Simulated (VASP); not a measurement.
Write the native input for VASP 6.6.1 that does the following.

```yaml
Task: single point
Functional: PBE
Potentials_or_basis: VASP PAW PBE potentials, release 64 (Pt, H, K_sv)
Cutoff: 520 eV
k_mesh: 2 × 3 × 2
Occupations: fermi-dirac, width 0.05 eV
Spin: no spin polarisation
Dipole_correction: no
Further_INCAR_settings: ALGO = Fast; EDIFF = 1e-07; NBANDS = 45
```

The structure of K2H4Pt lies in POSCAR:

```
K2H4Pt
1.0
    6.8938750000     -0.7579790000     -0.2310550000
   -0.2034830000      5.5039540000      0.6465980000
    0.2903610000      0.9609410000      7.2005460000
Pt H K
2 8 4
Direct
    0.4064346366      0.1805554912      0.7655036070
    0.0864490505      0.0069410161      0.5030408025
    0.5980545220      0.8461385890      0.9660997886
    0.6516906449      0.2684937357      0.6100787176
    0.5997294971      0.7337671884      0.2270207152
    0.9086329552      0.7514478544      0.2870387201
    0.3706152096      0.1772130925      0.2606786855
    0.7459873063      0.7927599442      0.3175527387
    0.8495653323      0.6861401118      0.4544296355
    0.3201663638      0.2986651990      0.9561938385
    0.4927393920      0.7610257620      0.5652722953
    0.7647630687      0.3067213474      0.2159676393
    0.9989563332      0.4103924414      0.7466939207
    0.2302387322      0.7540855300      0.1256695832
```

The cell was built by a generator and needn't be a form met in nature.

These files were run (other wordings do the same):

INCAR

```
SYSTEM = K2H4Pt
PREC = Accurate
ENCUT = 520
EDIFF = 1E-7
ISMEAR = -1
SIGMA = 0.05
LREAL = .False.
LASPH = .True.
NELM = 100
ALGO = Fast
ISIF = 2
LWAVE = .False.
LCHARG = .True.
GGA = PE
LELF = .True.
LVHAR = .True.
NBANDS = 45
```

KPOINTS

```
Automatic mesh
0
Gamma
  2 3 2
  0 0 0
```

Potentials or basis: VASP PAW PBE potentials, release 64 (Pt, H, K_sv).

Command:

```bash
$ cat potpaw_PBE.64/Pt/POTCAR potpaw_PBE.64/H/POTCAR potpaw_PBE.64/K_sv/POTCAR > POTCAR
$ mpirun -np 1 vasp_std > vasp.out
```

Results of the run:

```yaml
Pressure: -3.7 GPa
Largest_force: 3.280 eV/Å
Band_gap_on_the_k_mesh: none (metal or under the smearing width)
```

Caveat: the k mesh is coarse (spacing up to 0.46 Å⁻¹), so the values aren't converged.

Wall time 2.6 min on 1 thread of Intel(R) Xeon(R) 6975P-C (Granite Rapids) (shared host), peak memory 0.39 GiB.
